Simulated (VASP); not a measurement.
Input:

```cif
data_FeNi3
_chemical_formula_sum 'Fe1 Ni3'
_space_group_name_H-M_alt 'P 1'
_space_group_IT_number 1
_cell_length_a 3.54025
_cell_length_b 3.54025
_cell_length_c 3.54025
_cell_angle_alpha 90.000
_cell_angle_beta 90.000
_cell_angle_gamma 90.000
loop_
_space_group_symop_operation_xyz
  'x, y, z'
loop_
_atom_site_label
_atom_site_type_symbol
_atom_site_fract_x
_atom_site_fract_y
_atom_site_fract_z
_atom_site_occupancy
Fe1 Fe 0.00000 0.00000 0.00000 1
Ni1 Ni 0.00000 0.50000 0.50000 1
Ni2 Ni 0.50000 0.00000 0.50000 1
Ni3 Ni 0.50000 0.50000 0.00000 1
```
Starting moments (μB, in the order of the record's atoms Fe Ni Ni Ni): 2.9 0.6 0.6 0.6.

These are PBE GGA, VASP's PBE PAW potentials (set 64) (plane waves; VASP) values and carry that method's errors. Numerical set-up: 480 eV cut-off, 8×8×8 Γ-centred mesh, first-order Methfessel-Paxton smearing of 0.10 eV, potentials Fe Ni.

Each relaxation starts from this cell; other phases were not tried.

**Question.** The cell is relaxed at 5 GPa. What happens?

**Answer.** The volume per atom goes from 11.09 to 10.85 Å³ (-2.2 %), and the cell becomes a = b = c = 3.514 Å, α = β = γ = 90.00°, space group Pm-3m.

Failed runs are left out, and for metals the shear rows, which the mesh's noise covers.

The compound is Ni3Fe in the L1_2 structure. The spin order is the one that the start imposed; others were not tried in this run.
